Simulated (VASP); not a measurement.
Level of theory: PBE GGA, VASP's PBE PAW potentials (set 64) (plane waves; VASP 6.6.1).

A VASP calculation is set up with these files.

**INCAR**
```
LWAVE  =  .FALSE.
LMAXMIX  =  6
NELM  =  100
LORBIT  =  11   ! lm-projected
EDIFF  =  1E-6
ISMEAR  =  1
PREC  =  Normal
SIGMA  =  0.1
ENCUT  =  450
SYSTEM  =  HfN(110) slab
LVHAR  =  .TRUE.
ALGO  =  Normal   ! blocked Davidson
LASPH  =  .TRUE.
DIPOL  =  0.5 0.5 0.5
LCHARG  =  .FALSE.
NELMIN  =  4
LREAL  =  .FALSE.
IDIPOL  =  3
LDIPOL  =  .TRUE.
GGA  =  PE
```

KPOINTS:
```
Automatic mesh
0
Gamma
9 6 1
0 0 0
```

### POSCAR
```
HfN(110) slab
24.6666290
  0.1299851608   0.0000000000   0.0000000000
  0.0000000000   0.1838267572   0.0000000000
  0.0000000000   0.0000000000   0.9999999901
Hf N
6 6
Direct
  0.0000000000   0.0000000000   0.3409477911
  0.5000000000   0.5000000000   0.3988011202
  0.0000000000   0.0000000000   0.4663279417
  0.5000000000   0.5000000000   0.5336720583
  0.0000000000   0.0000000000   0.6011988798
  0.5000000000   0.5000000000   0.6590522089
  0.5000000000   0.0000000000   0.4013801636
  0.0000000000   0.5000000000   0.3407668689
  0.5000000000   0.0000000000   0.5322929758
  0.0000000000   0.5000000000   0.4677070242
  0.5000000000   0.0000000000   0.6592331311
  0.0000000000   0.5000000000   0.5986198364
```

POTCAR, in this order: Hf_pv N (PBE.64 set). Program: vasp_std. Read from the step before: WAVECAR.

Unless said otherwise, spin-orbit coupling is left out, though it shifts the bands of the heavy elements here.

### Question
What does the run give for the energy per atom (σ→0), band gap (on the k-mesh)?

### Answer

| Item | Result |
|---|---|
| energy per atom (σ→0) | -10.486 eV/atom |
| band gap (on the k-mesh) | none (metal, semimetal or under 0.01 eV) |

**OSZICAR**
```
       N       E                     dE             d eps       ncg     rms          rms(c)
DAV:   1    -0.125830124452E+03   -0.12583E+03   -0.85365E-03  2754   0.354E-01    0.370E-01
DAV:   2    -0.125830348749E+03   -0.22430E-03   -0.31581E-02  2862   0.714E-01    0.542E-01
DAV:   3    -0.125828781258E+03    0.15675E-02   -0.73053E-03  2952   0.348E-01    0.109E-01
DAV:   4    -0.125828793760E+03   -0.12502E-04   -0.15895E-04  2668   0.383E-02    0.678E-02
DAV:   5    -0.125828783077E+03    0.10683E-04   -0.41827E-05  2456   0.299E-02    0.348E-02
DAV:   6    -0.125828783716E+03   -0.63937E-06   -0.67160E-06  2496   0.118E-02
   1 F= -.12582878E+03 E0= -.12582839E+03  d E =-.118948E-02
```

The cell is a thin slab with vacuum, built from HfN (rock salt): (110) face.
